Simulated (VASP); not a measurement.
Here is the system:

```
CELL_PARAMETERS angstrom
      3.97104     0.00000     0.00000
      0.00000     3.97104     0.00000
      0.00000     0.00000     3.97104
ATOMIC_POSITIONS crystal
  Tl 0.00000 0.00000 0.00000
  Cl 0.50000 0.50000 0.50000
```

Level of theory: vdW-DF2, VASP's PBE PAW potentials (set 64) (plane waves; VASP). Run with 520 eV cut-off, 7×7×7 Γ-centred mesh, Gaussian smearing of 0.050 eV, potentials Tl_d Cl.

Q: What does the run give for the energy per atom (σ→0)?

A: 
```yaml
energy per atom (σ→0): -78.8 kJ/mol of atoms
```

Total energies compare only between runs with the same potentials, cut-off and functional.

The compound is TlCl in the CsCl type structure. It was relaxed first, which changed the volume by +11 %.
